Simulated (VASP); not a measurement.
Input:

```
Si
1.0
    3.86684     0.00000     0.00000
   -1.93342     3.34878     0.00000
    0.00000     0.00000    24.57547
Si
6
Direct
  0.66667   0.33333   0.38759
  0.00000   0.00000   0.35547
  0.33333   0.66667   0.51606
  0.66667   0.33333   0.48394
  0.00000   0.00000   0.64453
  0.33333   0.66667   0.61241
```

Method: PBE GGA, VASP's PBE PAW potentials (set 64) (plane waves; VASP). Settings: PREC = Normal, EDIFF = 1E-5, 400 eV cut-off, 8×8×1 Γ-centred mesh, first-order Methfessel-Paxton smearing of 0.10 eV, potentials Si.

Problem. The ions are relaxed. Which structure does the run end with?

Solution. 
```
Si
1.0
    3.86684     0.00000     0.00000
   -1.93342     3.34878     0.00000
    0.00000     0.00000    24.57547
Si
6
Direct
  0.66667   0.33333   0.38524
  0.00000   0.00000   0.35729
  0.33333   0.66667   0.51558
  0.66667   0.33333   0.48442
  0.00000   0.00000   0.64271
  0.33333   0.66667   0.61476
```

Problem. How much energy does the relaxation gain?

Solution. The energy (σ→0) changes by -11.5 meV/atom, in 6 ionic steps.

```
step  E(σ→0) (eV)  max force (eV/Å)  pressure (GPa)  volume (Å³)
----  -----------  ----------------  --------------  -----------
1        -30.0873             0.758           -0.29       318.23
2        -30.1468             0.224           -0.20       318.23
3        -30.1514             0.176           -0.16       318.23
4        -30.1514             0.193           -0.16       318.23
5        -30.1552             0.076           -0.13       318.23
6        -30.1561             0.020           -0.12       318.23
```

The cell is a thin slab with vacuum, built from Si (diamond): (111) face, unreconstructed (1×1) and run without spin polarisation. The real surface reconstructs in larger cells, which this one can't show, so the energy gain is that of relaxing the layers within the 1×1 cell only.
